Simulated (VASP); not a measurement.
# WSeS in VASP: single point with PBEsol

Aim: the single point of WSeS with PBEsol.

Program: VASP 6.6.1. These are calculated values, not measurements. Logs are shortened: lines on timing, memory, paths and dates and some standing lists are left out, and cuts for length are marked.

**1. The cell of the first run**

The cell holds a sheet with vacuum, 3 atoms: a = 3.207 Å, b = 3.207 Å, c = 30.200 Å, α = 90.00°, β = 90.00°, γ = 120.00°.

**2. Single point, PBEsol**

Input file INCAR:

```
SYSTEM = WSeS
ALGO     = Normal         ! electronic algorithm
DIPOL    = 0.5 0.5 0.284
EDIFF    = 1E-6           ! SCF threshold, eV
ENCUT    = 400            ! plane-wave cutoff, eV
GGA      = PS             ! functional
GGA_COMPAT= .False.      
IDIPOL   = 3            
ISIF     = 2              ! what is computed and relaxed
ISMEAR   = 0              ! smearing method
LASPH    = .True.         ! aspherical terms in the spheres
LCHARG   = .False.        ! write CHGCAR
LDIPOL   = .True.       
LREAL    = .False.        ! projectors in reciprocal space
LWAVE    = .False.        ! write WAVECAR
NBANDS   = 20             ! bands
NELM     = 120            ! most SCF steps
NELMDL   = -8           
PREC     = Accurate       ! precision mode
SIGMA    = 0.03           ! smearing width, eV
```

Input file KPOINTS:

```
k-points
0
Gamma
  12 12 1
  0 0 0
```

Input file POSCAR:

```
WSeS
1.0
    3.2069654342      0.0000000000      0.0000000000
   -1.6034827171      2.7773135351      0.0000000000
    0.0000000000      0.0000000000     30.1999999990
S W Se
1 1 1
Direct
    0.6666666667      0.3333333333      0.2313143384
    0.3333333333      0.6666666667      0.2820869836
    0.6666666667      0.3333333333      0.3385854330
```

Potentials or basis: VASP PAW PBE potentials, release 64 (S, W_sv, Se).

Launch:

```console
> cat potpaw_PBE.64/S/POTCAR potpaw_PBE.64/W_sv/POTCAR potpaw_PBE.64/Se/POTCAR > POTCAR
> mpirun -np 1 vasp_std > vasp.out
```

OUTCAR:

```text
SYSTEM = WSeS
   EDIFF = 1E-6
   ENCUT = 400
   GGA = PS
   ISIF = 2
   ISMEAR = 0
   LASPH = .True.
   LREAL = .False.
   NELM = 120
   NELMDL = -8
   PREC = Accurate

 ion  position               nearest neighbor table
   1  0.667  0.333  0.231-   2 2.40   2 2.40   2 2.40
   2  0.333  0.667  0.282-   1 2.40   1 2.40   1 2.40   3 2.52   3 2.52   3 2.52
   3  0.667  0.333  0.339-   2 2.52   2 2.52   2 2.52

  LATTYP: Found a hexagonal cell.
 ALAT       =     3.2069654342
 C/A-ratio  =     9.4170020284

  Lattice vectors:

 A1 = (   3.2069654342,   0.0000000000,   0.0000000000)
 A2 = (  -1.6034827171,   2.7773135351,   0.0000000000)
 A3 = (   0.0000000000,   0.0000000000,  30.1999999990)

Analysis of symmetry for initial positions (statically):
=====================================================================
 Subroutine PRICEL returns:
 Original cell was already a primitive cell.

 Routine SETGRP: Setting up the symmetry group for a
 hexagonal supercell.

 Subroutine GETGRP returns: Found  6 space group operations
 (whereof  6 operations were pure point group operations)
 out of a pool of 24 trial point group operations.

The static configuration has the point symmetry C_3v.

Analysis of symmetry for dynamics (positions and initial velocities):
=====================================================================
 Subroutine PRICEL returns:
 Original cell was already a primitive cell.

 Routine SETGRP: Setting up the symmetry group for a
 hexagonal supercell.

 Subroutine GETGRP returns: Found  6 space group operations
 (whereof  6 operations were pure point group operations)
 out of a pool of 24 trial point group operations.

The dynamic configuration has the point symmetry C_3v.

 Subroutine INISYM returns: Found  6 space group operations
 (whereof  6 operations are pure point group operations),
 and found     1 'primitive' translations

----------------------------------------------------------------------------------------

                                     Primitive cell

  volume of cell :     268.9838

  direct lattice vectors                    reciprocal lattice vectors
     3.206965434  0.000000000  0.000000000     0.311821259  0.180030088  0.000000000
    -1.603482717  2.777313535  0.000000000     0.000000000  0.360060176  0.000000000
     0.000000000  0.000000000 30.199999999     0.000000000  0.000000000  0.033112583

  length of vectors
     3.206965434  3.206965434 30.199999999     0.360060176  0.360060176  0.033112583

  position of ions in fractional coordinates (direct lattice)
     0.666666667  0.333333333  0.231314338
     0.333333333  0.666666667  0.282086984
     0.666666667  0.333333333  0.338585433

  ion indices of the primitive-cell ions
   primitive index   ion index
                 1           1
                 2           2
                 3           3

----------------------------------------------------------------------------------------

 KPOINTS: k-points

Automatic generation of k-mesh.
 Grid dimensions read from file:
 generate k-points for:   12   12    1

 Generating k-lattice:

  Cartesian coordinates                     Fractional coordinates (reciprocal lattice)
     0.025985105  0.015002507  0.000000000     0.083333333  0.000000000  0.000000000
     0.000000000  0.030005015  0.000000000     0.000000000  0.083333333  0.000000000
     0.000000000  0.000000000  0.033112583     0.000000000  0.000000000  1.000000000

  Length of vectors
     0.030005015  0.030005015  0.033112583

  Shift w.r.t. Gamma in fractional coordinates (k-lattice)
     0.000000000  0.000000000  0.000000000

 Subroutine IBZKPT returns following result:
 ===========================================

 Found     19 irreducible k-points:

 Following reciprocal coordinates:
            Coordinates               Weight
  0.000000  0.000000  0.000000      1.000000
  0.083333  0.000000  0.000000      6.000000
  0.166667  0.000000  0.000000      6.000000
  0.250000  0.000000  0.000000      6.000000
  0.333333  0.000000  0.000000      6.000000
  0.416667  0.000000  0.000000      6.000000
[... 11 lines left out ...]
  0.333333  0.250000  0.000000     12.000000
  0.333333  0.333333  0.000000      2.000000
   k-points           NKPTS =     19   k-points in BZ     NKDIM =     19   number of bands    NBANDS=     20
   number of dos      NEDOS =    301   number of ions     NIONS =      3
   total plane-waves  NPLWV = 115200
   dimension x,y,z NGX =    24 NGY =   24 NGZ =  200
   dimension x,y,z NGXF=    48 NGYF=   48 NGZF=  400
   ions per type =               1   1   1
   NGX,Y,Z   is equivalent  to a cutoff of  12.44, 12.44, 11.01 a.u.
   NGXF,Y,Z  is equivalent  to a cutoff of  24.88, 24.88, 22.02 a.u.
 SYSTEM =  WSeS
   PREC   = accura    normal or accurate (medium, high low for compatibility)
   ISTART =      0    job   : 0-new  1-cont  2-samecut
   ICHARG =      2    charge: 1-file 2-atom 10-const
   ISPIN  =      1    spin polarized calculation?
   LNONCOLLINEAR =      F non collinear calculations
   LSORBIT =      F    spin-orbit coupling
   LASPH  =      T    aspherical Exc in radial PAW
   ENCUT  =  400.0 eV  29.40 Ry    5.42 a.u.   5.23  5.23 49.25*2*pi/ulx,y,z
   NELM   =    120;   NELMIN=  2; NELMDL= -8     # of ELM steps
   EDIFF  = 0.1E-05   stopping-criterion for ELM
   LREAL  =      F    real-space projection
   EDIFFG = 0.1E-04   stopping-criterion for IOM
   NSW    =      0    number of steps for IOM
   IBRION =     -1    ionic relax: 0-MD 1-quasi-New 2-CG
   NFREE  =      0    steps in history (QN), initial steepest desc. (CG)
   ISIF   =      2    stress and relaxation
   ISYM   =      2    0-nonsym 1-usesym 2-fastsym
   POTIM  = 0.5000    time-step for ionic-motion
   TEBEG  =    0.0;   TEEND  =   0.0 temperature during run
   PSTRESS=    0.0 pullay stress
   NELECT =      26.0000    total number of electrons
   NUPDOWN=      -1.0000    fix difference up-down
   EMIN   =  10.00;   EMAX   =-10.00  energy-range for DOS
   EFERMI =   0.00;   METHOD = LEGACY
   ISMEAR =     0;   SIGMA  =   0.03  broadening in eV -4-tet -1-fermi 0-gaus
   EFERMI_NEDOS =   21; number of points for ismear=-14 and -15
   IALGO  =     38    algorithm
   IMIX   =      4    mixing-type and parameters
     AMIX     =   0.40;   BMIX     =  1.00
     AMIX_MAG =   1.60;   BMIX_MAG =  1.00
  volume/ion in A,a.u.               =      89.66       605.06
  Fermi-wavevector in a.u.,A,eV,Ry     =   0.751318  1.419786  7.680203  0.564479
  Thomas-Fermi vector in A             =   1.848272
   LORBIT       =      0    0 simple, 1 ext, 2 COOP (PROOUT), +10 PAW based schemes
   GGA     = PS    functional components
   LHFCALC =     F    Hartree Fock is set to
   AEXX    =    0.0000 exact exchange contribution
   IVDW    =     0    specifies the selected vdW correction
   LEPSILON=     F    determine dielectric tensor
   LRPA    =     F    only Hartree local field effects (RPA)
 non-spin polarized calculation
 Gauss-broadening in eV      SIGMA  =   0.03
  energy-cutoff  :      400.00
  volume of cell :      268.98
 maximum number of plane-waves:      4928
 NGX is ok and might be reduce to    24
   NGX = 11   NGY = 11   NGZ = 99

 number of electron      26.0000001 magnetization

 dipolmoment           0.000000      0.000000     -0.033396 electrons x Angstroem

 Free energy of the ion-electron system (eV)
  ---------------------------------------------------
  ext. energy  EPLUGINS =         0.00000000
  ---------------------------------------------------
  free energy    TOTEN  =       -24.21273082 eV

  energy without entropy =      -24.21273082  energy(sigma->0) =      -24.21273082

 E-fermi :  -2.6725     XC(G=0):  -2.6562

 val. band max:       -2.9754775432   @ k =   0.3333   0.3333   0.0000
 cond. band min:      -1.1489795751   @ k =   0.1667   0.1667   0.0000
 fundamental gap:      1.8264979681
 Fermi energy:        -2.6725387128

 k-point     1 :       0.0000    0.0000    0.0000
  band No.  band energies     occupation
      1     -76.8693      2.00000
      2     -41.1429      2.00000
      3     -40.9679      2.00000
      4     -40.9679      2.00000
      5     -17.8983      2.00000
      6     -16.3253      2.00000
[... 12 lines left out ...]
     19       2.2329      0.00000
     20       2.4155      0.00000

 k-point     2 :       0.0833    0.0000    0.0000
  band No.  band energies     occupation
      1     -76.8683      2.00000
      2     -41.1390      2.00000
      3     -40.9891      2.00000
      4     -40.9728      2.00000
      5     -17.7840      2.00000
      6     -16.2739      2.00000
[... 12 lines left out ...]
     19       2.4514      0.00000
     20       2.5873      0.00000

 k-point     3 :       0.1667    0.0000    0.0000
  band No.  band energies     occupation
      1     -76.8655      2.00000
      2     -41.1283      2.00000
      3     -41.0467      2.00000
      4     -40.9863      2.00000
      5     -17.4566      2.00000
      6     -16.1277      2.00000
[... 12 lines left out ...]
     19       2.8835      0.00000
     20       3.0110      0.00000

 k-point     4 :       0.2500    0.0000    0.0000
  band No.  band energies     occupation
      1     -76.8617      2.00000
      2     -41.1244      2.00000
      3     -41.1135      2.00000
      4     -41.0046      2.00000
      5     -16.9643      2.00000
      6     -15.9119      2.00000
[... 314 lines left out ...]
 k-point    18 :       0.3333    0.2500    0.0000
  band No.  band energies     occupation
      1     -76.8527      2.00000
      2     -41.2235      2.00000
      3     -41.1306      2.00000
      4     -41.0787      2.00000
      5     -15.4802      2.00000
      6     -15.2573      2.00000
[... 12 lines left out ...]
     19       4.5565      0.00000
     20       5.9018      0.00000

 k-point    19 :       0.3333    0.3333    0.0000
  band No.  band energies     occupation
      1     -76.8522      2.00000
      2     -41.1992      2.00000
      3     -41.1679      2.00000
      4     -41.0767      2.00000
      5     -15.3850      2.00000
      6     -15.2047      2.00000
[... 12 lines left out ...]
     19       3.9220      0.00000
     20       6.1945      0.00000

------------------------ aborting loop because EDIFF is reached ----------------------------------------

 vacuum level on the upper side and lower side of the slab       (xc-potential included)        -0.339         0.326

  FORCE on cell =-STRESS in cart. coord.  units (eV):
  Direction    XX          YY          ZZ          XY          YZ          ZX
  --------------------------------------------------------------------------------------
  -------------------------------------------------------------------------------------
  Total        0.0849230      0.0849230      0.1185591      0.0000000     -0.0000000      0.0000000
  in kB        0.5058360      0.5058360      0.7061864      0.0000000     -0.0000000      0.0000000
  external PRESSURE =       0.5726195 kB  Pullay stress =       0.0000000 kB

 VOLUME and BASIS-vectors are now :
 -----------------------------------------------------------------------------
  energy-cutoff  :      400.00
  volume of cell :      268.98
      direct lattice vectors                 reciprocal lattice vectors
     3.206965434  0.000000000  0.000000000     0.311821259  0.180030088  0.000000000
    -1.603482717  2.777313535  0.000000000     0.000000000  0.360060176  0.000000000
     0.000000000  0.000000000 30.199999999     0.000000000  0.000000000  0.033112583

 POSITION                                       TOTAL-FORCE (eV/Angst)
 -----------------------------------------------------------------------------------
      1.60348      0.92577      6.98569        -0.000000      0.000000     -0.024709
     -0.00000      1.85154      8.51903         0.000000      0.000000     -0.037857
      1.60348      0.92577     10.22528        -0.000000      0.000000      0.062566
 -----------------------------------------------------------------------------------
    total drift:                                0.000000     -0.000000     -0.000530

  FREE ENERGIE OF THE ION-ELECTRON SYSTEM (eV)
  ---------------------------------------------------
  free  energy   TOTEN  =       -24.2127308192 eV

  energy  without entropy=      -24.2127308192  energy(sigma->0) =      -24.21273082

 vacuum level on the upper side and lower side of the slab         2.125         2.804
```

Run time: 1.9 min. Hardware: 1 thread of Intel Xeon (Emerald Rapids), shared host; peak memory 0.36 GiB.

What came out:

- Free energy: -24.2127 eV
- Largest force: 0.063 eV/Å
- Band gap on the k mesh: 1.83 eV

Forces in eV/Å, atoms in the order of the input:
```
S    0.000  0.000 -0.025
W    0.000  0.000 -0.038
Se   0.000  0.000  0.063
```

Caveat: the PAW data sets were made with another functional, which shifts forces and pressure a little; spin-orbit coupling is left out, which moves the levels of the heavy elements.
